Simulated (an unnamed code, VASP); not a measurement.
**NbAgC3: VASP beside the unnamed code**

Contents of INCAR:

```
SYSTEM = NbAgC3
PREC = Accurate ; ENCUT = 600
EDIFF = 1E-6 ; ISMEAR = 0
SIGMA = 0.1 ; LREAL = .False.
LASPH = .True. ; NELM = 60
ALGO = Normal ; ISIF = 3
LWAVE = .False. ; LCHARG = .False.
GGA = PE ; IBRION = 2
NSW = 90 ; EDIFFG = -0.04
```

KPOINTS

```
regular mesh
0
Gamma
  4 4 4
  0 0 0
```

The input POSCAR:

```
NbAgC3
1.0
    4.3938485700      0.0000000000      0.0000000000
    0.0000000000      4.3938485700      0.0000000000
    0.0000000000      0.0000000000      4.3938485700
Nb Ag C
1 1 3
Direct
    0.0000000000      0.0000000000      0.0000000000
    0.5000000000      0.5000000000      0.5000000000
    0.5000000000      0.5000000000      0.0000000000
    0.5000000000      0.0000000000      0.5000000000
    0.0000000000      0.5000000000      0.5000000000
```

Input for the unnamed code:

```yaml
crystal:
  lattice:
    - [4.39384857, 0.0, 0.0]
    - [0.0, 4.39384857, 0.0]
    - [0.0, 0.0, 4.39384857]
  atoms:
    - { symbol: Nb, position: [0.0, 0.0, 0.0] }
    - { symbol: Ag, position: [0.5, 0.5, 0.5] }
    - { symbol: C, position: [0.5, 0.5, 0.0] }
    - { symbol: C, position: [0.5, 0.0, 0.5] }
    - { symbol: C, position: [0.0, 0.5, 0.5] }
basis:
  ecutwfc: 420
kpoints:
  mp_grid: { grid: [4, 4, 4] }
hamiltonian:
  xc: pbe
scf:
  occupations: { method: gaussian, width: 0.1 }
  lower_state_search: "off"
output:
  forces: true
  stress: true
  eigenvalues: true
relax:
  adjacent_minimum: "off"
  f_tol: 0.04
  max_steps: 70
  cell: { stress_tol: 0.4 }
```

Change from the starting cell: species swapped into the CsPbBr3 type (Pm-3m, No. 221).

Alike in both runs: task relaxation of cell and atoms; functional PBE; k mesh 4 × 4 × 4; occupations gaussian, width 0.1 eV; no spin polarisation.

|  | VASP | unnamed code |
| --- | --- | --- |
| version | VASP 6.6.1 | unnamed code |
| potentials or method | VASP PAW PBE potentials, release 64 (Nb_sv, Ag, C) | scalar-relativistic, plane waves, PAW |
| plane-wave cutoff (eV) | 600 | 420 |
| valence electrons in the cell | 36 | 44 |

|  | VASP | unnamed code | unnamed code less VASP |
| --- | --- | --- | --- |
| gap on the k mesh at the Fermi level, each at its own relaxed structure (eV) | none | none | - |
| relaxed volume (Å³/atom) | 12.61 | 12.63 | +0.019 |
| relaxed cell length with the largest relative difference (Å) | 3.980 | 3.982 | +0.0020 |
| energy change over the relaxation (meV/atom) | -383 | -380 | +2.6 |

A gap of «none» marks a metal or a gap that the smearing closes. The two sets of potentials don't hold the same shells in valence.

Caveats: the volume moved by over 15 % (VASP).

Time and hardware:

- unnamed code: 10 s of wall time on 1 thread of an Intel Xeon Platinum 8259CL (Skylake/Cascade Lake), started by `dft run input.yaml --threads 1 --pin off --max-ram 2048MiB --backend cpu --events-out ev --progress --plain --runs-dir out`.

Each time is that of a single run on a host shared with other jobs, which can slow it. The unnamed code's time covers its whole relaxation, of 6 steps. The unnamed code was a development build.
